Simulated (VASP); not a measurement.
# Ba4Zr3TiO12 in VASP: single point with PBEsol

Aim: the single point of Ba4Zr3TiO12 with PBEsol.

Everything below comes from runs of VASP 6.6.1. Logs are shortened: lines on timing, memory, paths and dates and some standing lists are left out, and cuts for length are marked.

## (1) The cell of the first run

The cell holds a repeated cell, 40 atoms: a = 8.362 Å, b = 8.362 Å, c = 8.362 Å, α = 90.00°, β = 90.00°, γ = 90.00°.

## (2) Single point, PBEsol

INCAR reads:

```
SYSTEM = Ba4Zr3TiO12
ALGO = Normal ; EDIFF = 1E-6
ENCUT = 520 ; GGA = PS
GGA_COMPAT = .False. ; ISIF = 2
ISMEAR = -1 ; ISYM = 0
LASPH = .True. ; LCHARG = .False.
LREAL = Auto ; LWAVE = .False.
NBANDS = 186 ; NELM = 120
PREC = Accurate ; SIGMA = 0.05
```

KPOINTS reads:

```
Automatic mesh
0
Gamma
  1 1 1
  0.25 0.25 0.25
```

POSCAR reads:

```
Ba4Zr3TiO12
1.0
    8.3619610000      0.0000000000      0.0000000000
    0.0000000000      8.3619610000      0.0000000000
    0.0000000000      0.0000000000      8.3619610000
Ba Ti Zr O
8 2 6 24
Direct
    0.9935070000      0.9936950000      0.9931390000
    0.9949680000      0.9951760000      0.4967790000
    0.9950180000      0.4973120000      0.9946190000
    0.9971040000      0.4952150000      0.4946370000
    0.4971580000      0.9951670000      0.9945750000
    0.4949560000      0.9973470000      0.4945770000
    0.4949840000      0.4951620000      0.9967900000
    0.4934830000      0.4937180000      0.4931550000
    0.2397100000      0.2399300000      0.2394790000
    0.7397100000      0.7399230000      0.7394740000
    0.2491460000      0.2493370000      0.7421840000
    0.2491790000      0.7426610000      0.2486540000
    0.2424590000      0.7493320000      0.7486530000
    0.7424550000      0.2493130000      0.2485740000
    0.7491470000      0.2426670000      0.7485690000
    0.7491830000      0.7493010000      0.2421750000
    0.2516620000      0.2519490000      0.0124880000
    0.2521030000      0.2521820000      0.4977690000
    0.2547390000      0.7546000000      0.0006030000
    0.2544900000      0.7548870000      0.5006050000
    0.7545090000      0.2547900000      0.0005560000
    0.7546420000      0.2546760000      0.5005550000
    0.7520360000      0.7522760000      0.9977670000
    0.7517540000      0.7518140000      0.5124940000
    0.0129690000      0.2519080000      0.2514540000
    0.0010360000      0.2549590000      0.7538780000
    0.0010720000      0.7547350000      0.2541950000
    0.9982780000      0.7521350000      0.7515710000
    0.4982570000      0.2522960000      0.2514980000
    0.5010390000      0.2545450000      0.7542300000
    0.5010620000      0.7547380000      0.2540030000
    0.5129980000      0.7519910000      0.7514020000
    0.2518560000      0.0131530000      0.2513760000
    0.2546340000      0.0012120000      0.7540010000
    0.2519510000      0.4984250000      0.2515990000
    0.2545550000      0.5012250000      0.7541600000
    0.7543880000      0.0012140000      0.2542240000
    0.7521120000      0.9984160000      0.7514910000
    0.7548280000      0.5012040000      0.2538470000
    0.7517320000      0.5131300000      0.7514750000
```

Potentials or basis: VASP PAW PBE potentials, release 64 (Ba_sv, Ti_sv, Zr_sv, O).

Started as:

```
$ cat potpaw_PBE.64/Ba_sv/POTCAR potpaw_PBE.64/Ti_sv/POTCAR potpaw_PBE.64/Zr_sv/POTCAR potpaw_PBE.64/O/POTCAR > POTCAR
$ mpirun -np 1 vasp_std > vasp.out
```

OUTCAR:

```text
SYSTEM = Ba4Zr3TiO12
   EDIFF = 1E-6
   ENCUT = 520
   GGA = PS
   ISIF = 2
   ISMEAR = -1
   ISYM = 0
   LASPH = .True.
   LREAL = Auto
   NELM = 120
   PREC = Accurate

 ion  position               nearest neighbor table
   1  0.994  0.994  0.993-  23 2.86  38 2.86  28 2.86  27 2.96  21 2.96  37 2.96  34 2.96  19 2.96
                            26 2.96  17 3.06  25 3.06  33 3.06  16 3.56  13 3.56  15 3.56   9 3.57
   2  0.995  0.995  0.497-  27 2.86  37 2.86  24 2.88  38 2.94  28 2.94  20 2.96  22 2.96  25 2.97
                            33 2.97  18 3.04  26 3.06  34 3.06  15 3.60  13 3.60  16 3.60   9 3.61
   3  0.995  0.497  0.995-  21 2.86  26 2.86  40 2.88  28 2.94  23 2.95  39 2.96  36 2.96  17 2.97
                            25 2.97  35 3.04  27 3.06  19 3.06  16 3.60  13 3.60  15 3.60   9 3.61
   4  0.997  0.495  0.495-  22 2.86  39 2.86  25 2.88  35 2.94  18 2.95  26 2.96  27 2.96  24 2.97
                            40 2.97  28 3.04  36 3.06  20 3.06  11 3.60  12 3.60  14 3.60  10 3.61
   5  0.497  0.995  0.995-  19 2.86  34 2.86  32 2.88  23 2.94  38 2.95  30 2.96  31 2.96  33 2.97
                            17 2.97  29 3.04  37 3.06  21 3.06  16 3.60  15 3.60  13 3.60   9 3.61
   6  0.495  0.997  0.495-  20 2.86  31 2.86  33 2.88  18 2.94  29 2.95  34 2.96  37 2.96  32 2.97
                            24 2.97  38 3.04  30 3.06  22 3.06  11 3.60  14 3.60  12 3.60  10 3.61
   7  0.495  0.495  0.997-  36 2.86  30 2.86  17 2.88  29 2.94  35 2.94  19 2.96  21 2.96  40 2.97
                            32 2.97  23 3.04  31 3.06  39 3.06  14 3.60  12 3.60  11 3.60  10 3.61
   8  0.493  0.494  0.493-  18 2.86  29 2.86  35 2.86  36 2.96  20 2.96  31 2.96  22 2.96  30 2.96
                            39 2.96  24 3.06  32 3.06  40 3.06  12 3.56  11 3.56  14 3.56  10 3.57
   9  0.240  0.240  0.239-  25 1.90  33 1.90  17 1.90  18 2.16  35 2.17  29 2.17   1 3.57   2 3.61
                             3 3.61   5 3.61   6 3.64   4 3.64   7 3.64   8 3.68
  10  0.740  0.740  0.739-  32 1.90  40 1.90  24 1.90  23 2.16  38 2.17  28 2.17   8 3.57   7 3.61
                             4 3.61   6 3.61   5 3.64   3 3.64   2 3.64   1 3.68
  11  0.249  0.249  0.742-  18 2.04  26 2.08  34 2.08  36 2.11  30 2.11  17 2.26   8 3.56   6 3.60
                             4 3.60   7 3.60   2 3.64   3 3.64   5 3.64   1 3.68
[... 32 lines left out ...]
  39  0.755  0.501  0.254-  16 2.08  14 2.11   4 2.86   3 2.96   8 2.96   7 3.06
  40  0.752  0.513  0.751-  10 1.90  15 2.26   3 2.88   7 2.97   4 2.97   8 3.06

IMPORTANT INFORMATION: All symmetrisations will be switched off!
NOSYMM: (Re-)initialisation of all symmetry stuff for point group C_1.

----------------------------------------------------------------------------------------

                                     Primitive cell

  volume of cell :     584.6883

  direct lattice vectors                    reciprocal lattice vectors
     8.361961000  0.000000000  0.000000000     0.119589173  0.000000000  0.000000000
     0.000000000  8.361961000  0.000000000     0.000000000  0.119589173  0.000000000
     0.000000000  0.000000000  8.361961000     0.000000000  0.000000000  0.119589173

  length of vectors
     8.361961000  8.361961000  8.361961000     0.119589173  0.119589173  0.119589173

  position of ions in fractional coordinates (direct lattice)
     0.993507000  0.993695000  0.993139000
     0.994968000  0.995176000  0.496779000
     0.995018000  0.497312000  0.994619000
     0.997104000  0.495215000  0.494637000
     0.497158000  0.995167000  0.994575000
     0.494956000  0.997347000  0.494577000
[... 32 lines left out ...]
     0.754828000  0.501204000  0.253847000
     0.751732000  0.513130000  0.751475000

  ion indices of the primitive-cell ions
   primitive index   ion index
                 1           1
                 2           2
                 3           3
                 4           4
                 5           5
                 6           6
[... 32 lines left out ...]
                39          39
                40          40

----------------------------------------------------------------------------------------

 KPOINTS: Automatic mesh

Automatic generation of k-mesh.
 Grid dimensions read from file:
 generate k-points for:    1    1    1

 Generating k-lattice:

  Cartesian coordinates                     Fractional coordinates (reciprocal lattice)
     0.119589173  0.000000000  0.000000000     1.000000000  0.000000000  0.000000000
     0.000000000  0.119589173  0.000000000     0.000000000  1.000000000  0.000000000
     0.000000000  0.000000000  0.119589173     0.000000000  0.000000000  1.000000000

  Length of vectors
     0.119589173  0.119589173  0.119589173

  Shift w.r.t. Gamma in fractional coordinates (k-lattice)
     0.250000000  0.250000000  0.250000000

 Subroutine IBZKPT returns following result:
 ===========================================

 Found      4 irreducible k-points:

 Following reciprocal coordinates:
            Coordinates               Weight
  0.250000  0.250000  0.250000      2.000000
 -0.250000  0.250000  0.250000      2.000000
 -0.250000 -0.250000  0.250000      2.000000
  0.250000 -0.250000  0.250000      2.000000
   k-points           NKPTS =      4   k-points in BZ     NKDIM =      4   number of bands    NBANDS=    186
   number of dos      NEDOS =    301   number of ions     NIONS =     40
   total plane-waves  NPLWV = 262144
   dimension x,y,z NGX =    64 NGY =   64 NGZ =   64
   dimension x,y,z NGXF=   128 NGYF=  128 NGZF=  128
   ions per type =               8   2   6  24
   NGX,Y,Z   is equivalent  to a cutoff of  12.72, 12.72, 12.72 a.u.
   NGXF,Y,Z  is equivalent  to a cutoff of  25.45, 25.45, 25.45 a.u.
 SYSTEM =  Ba4Zr3TiO12
   PREC   = accura    normal or accurate (medium, high low for compatibility)
   ISTART =      0    job   : 0-new  1-cont  2-samecut
   ICHARG =      2    charge: 1-file 2-atom 10-const
   ISPIN  =      1    spin polarized calculation?
   LNONCOLLINEAR =      F non collinear calculations
   LSORBIT =      F    spin-orbit coupling
   LASPH  =      T    aspherical Exc in radial PAW
   ENCUT  =  520.0 eV  38.22 Ry    6.18 a.u.  15.55 15.55 15.55*2*pi/ulx,y,z
   NELM   =    120;   NELMIN=  2; NELMDL= -5     # of ELM steps
   EDIFF  = 0.1E-05   stopping-criterion for ELM
   LREAL  =      T    real-space projection
   EDIFFG = 0.1E-04   stopping-criterion for IOM
   NSW    =      0    number of steps for IOM
   IBRION =     -1    ionic relax: 0-MD 1-quasi-New 2-CG
   NFREE  =      0    steps in history (QN), initial steepest desc. (CG)
   ISIF   =      2    stress and relaxation
   ISYM   =      0    0-nonsym 1-usesym 2-fastsym
   POTIM  = 0.5000    time-step for ionic-motion
   TEBEG  =    0.0;   TEEND  =   0.0 temperature during run
   PSTRESS=    0.0 pullay stress
   NELECT =     320.0000    total number of electrons
   NUPDOWN=      -1.0000    fix difference up-down
   EMIN   =  10.00;   EMAX   =-10.00  energy-range for DOS
   EFERMI =   0.00;   METHOD = LEGACY
   ISMEAR =    -1;   SIGMA  =   0.05  broadening in eV -4-tet -1-fermi 0-gaus
   EFERMI_NEDOS =   21; number of points for ismear=-14 and -15
   IALGO  =     38    algorithm
   IMIX   =      4    mixing-type and parameters
     AMIX     =   0.40;   BMIX     =  1.00
     AMIX_MAG =   1.60;   BMIX_MAG =  1.00
  volume/ion in A,a.u.               =      14.62        98.64
  Fermi-wavevector in a.u.,A,eV,Ry     =   1.339111  2.530553 24.398228  1.793219
  Thomas-Fermi vector in A             =   2.467529
   LORBIT       =      0    0 simple, 1 ext, 2 COOP (PROOUT), +10 PAW based schemes
   GGA     = PS    functional components
   LHFCALC =     F    Hartree Fock is set to
   AEXX    =    0.0000 exact exchange contribution
   IVDW    =     0    specifies the selected vdW correction
   LEPSILON=     F    determine dielectric tensor
   LRPA    =     F    only Hartree local field effects (RPA)
 non-spin polarized calculation
  energy-cutoff  :      520.00
  volume of cell :      584.69
 maximum number of plane-waves:     15747
 NGX is ok and might be reduce to    64
   NGX = 31   NGY = 31   NGZ = 31

 number of electron     320.0000001 magnetization

 Free energy of the ion-electron system (eV)
  ---------------------------------------------------
  ext. energy  EPLUGINS =         0.00000000
  ---------------------------------------------------
  free energy    TOTEN  =      -345.27410412 eV

  energy without entropy =     -345.27410412  energy(sigma->0) =     -345.27410412

 E-fermi :   4.6143     XC(G=0): -10.9990

 val. band max:        3.3078456464   @ k =   0.2500   0.2500   0.2500
 cond. band min:       6.6180813698   @ k =  -0.2500   0.2500   0.2500
 fundamental gap:      3.3102357233
 Fermi energy:         4.6142857950

 k-point     1 :       0.2500    0.2500    0.2500
  band No.  band energies     occupation
      1     -52.5377      2.00000
      2     -52.5372      2.00000
      3     -43.5962      2.00000
      4     -43.5955      2.00000
      5     -43.5944      2.00000
      6     -43.5928      2.00000
[... 164 lines left out ...]
    171       7.9397      0.00000
    172       7.9398      0.00000

 k-point     2 :      -0.2500    0.2500    0.2500
  band No.  band energies     occupation
      1     -52.5377      2.00000
      2     -52.5372      2.00000
      3     -43.5962      2.00000
      4     -43.5955      2.00000
      5     -43.5944      2.00000
      6     -43.5928      2.00000
[... 164 lines left out ...]
    171       7.9148      0.00000
    172       7.9659      0.00000

 k-point     3 :      -0.2500   -0.2500    0.2500
  band No.  band energies     occupation
      1     -52.5377      2.00000
      2     -52.5372      2.00000
      3     -43.5962      2.00000
      4     -43.5955      2.00000
      5     -43.5944      2.00000
      6     -43.5928      2.00000
[... 164 lines left out ...]
    171       7.9147      0.00000
    172       7.9660      0.00000

 k-point     4 :       0.2500   -0.2500    0.2500
  band No.  band energies     occupation
      1     -52.5377      2.00000
      2     -52.5372      2.00000
      3     -43.5962      2.00000
      4     -43.5955      2.00000
      5     -43.5944      2.00000
      6     -43.5928      2.00000
[... 164 lines left out ...]
    171       7.9148      0.00000
    172       7.9659      0.00000
 [bands above 172 left out]

------------------------ aborting loop because EDIFF is reached ----------------------------------------

  FORCE on cell =-STRESS in cart. coord.  units (eV):
  Direction    XX          YY          ZZ          XY          YZ          ZX
  --------------------------------------------------------------------------------------
  -------------------------------------------------------------------------------------
  Total      -12.8559555    -12.8642684    -12.9748361      0.4787541      0.4621219      0.4716048
  in kB      -35.2282062    -35.2509854    -35.5539656      1.3118938      1.2663178      1.2923032
  external PRESSURE =     -35.3443857 kB  Pullay stress =       0.0000000 kB

 VOLUME and BASIS-vectors are now :
 -----------------------------------------------------------------------------
  energy-cutoff  :      520.00
  volume of cell :      584.69
      direct lattice vectors                 reciprocal lattice vectors
     8.361961000  0.000000000  0.000000000     0.119589173  0.000000000  0.000000000
     0.000000000  8.361961000  0.000000000     0.000000000  0.119589173  0.000000000
     0.000000000  0.000000000  8.361961000     0.000000000  0.000000000  0.119589173

 POSITION                                       TOTAL-FORCE (eV/Angst)
 -----------------------------------------------------------------------------------
      8.30767      8.30924      8.30459         0.043539      0.043469      0.041758
      8.31988      8.32162      4.15405         0.041997      0.041640      0.020494
      8.32030      4.15850      8.31697         0.039591      0.022523      0.040249
      8.33774      4.14097      4.13614         0.023707      0.039379      0.039433
      4.15722      8.32155      8.31660         0.022673      0.041140      0.041187
      4.13880      8.33978      4.13563         0.041820      0.022624      0.040711
[... 32 lines left out ...]
      6.31184      4.19105      2.12266        -0.030746     -0.014993     -0.026699
      6.28595      4.29077      6.28380        -0.025691     -0.065193     -0.029553
 -----------------------------------------------------------------------------------
    total drift:                               -0.023262     -0.028634     -0.004995

  FREE ENERGIE OF THE ION-ELECTRON SYSTEM (eV)
  ---------------------------------------------------
  free  energy   TOTEN  =      -345.2741041241 eV

  energy  without entropy=     -345.2741041241  energy(sigma->0) =     -345.27410412
```

Wall time 23 min (1 thread of Oxide Virtual Turin-like, shared host); peak memory 0.72 GiB.

Results:

| Item | Value |
| --- | --- |
| Free energy | -345.2741 eV |
| Pressure | -3.5 GPa |
| Largest force | 0.115 eV/Å |
| Band gap on the k mesh | 3.31 eV |

Forces on the atoms (eV/Å):
```
Ba   0.044  0.043  0.042
Ba   0.042  0.042  0.020
Ba   0.040  0.023  0.040
Ba   0.024  0.039  0.039
Ba   0.023  0.041  0.041
Ba   0.042  0.023  0.041
Ba   0.042  0.042  0.020
Ba   0.044  0.042  0.041
Ti   0.067  0.069  0.063
Ti   0.067  0.066  0.063
Zr   0.032  0.031  0.061
Zr   0.030  0.068  0.038
Zr   0.070  0.032  0.038
Zr   0.070  0.034  0.042
Zr   0.032  0.069  0.043
Zr   0.030  0.034  0.061
O   -0.025 -0.026 -0.063
O   -0.029 -0.028 -0.028
O   -0.030 -0.027 -0.017
O   -0.027 -0.030 -0.017
O   -0.027 -0.030 -0.017
O   -0.030 -0.027 -0.018
O   -0.027 -0.028 -0.028
O   -0.026 -0.025 -0.062
O   -0.066 -0.026 -0.030
O   -0.014 -0.031 -0.027
O   -0.015 -0.029 -0.027
O   -0.033 -0.026 -0.027
O   -0.033 -0.027 -0.027
O   -0.014 -0.028 -0.028
O   -0.014 -0.028 -0.027
O   -0.068 -0.024 -0.030
O   -0.024 -0.067 -0.029
O   -0.030 -0.015 -0.027
O   -0.027 -0.031 -0.027
O   -0.029 -0.016 -0.027
O   -0.027 -0.016 -0.027
O   -0.027 -0.032 -0.027
O   -0.031 -0.015 -0.027
O   -0.026 -0.065 -0.030
```

Caveat: the PAW data sets were made with another functional, which shifts forces and pressure a little; spin-orbit coupling is left out, which moves the levels of the heavy elements.
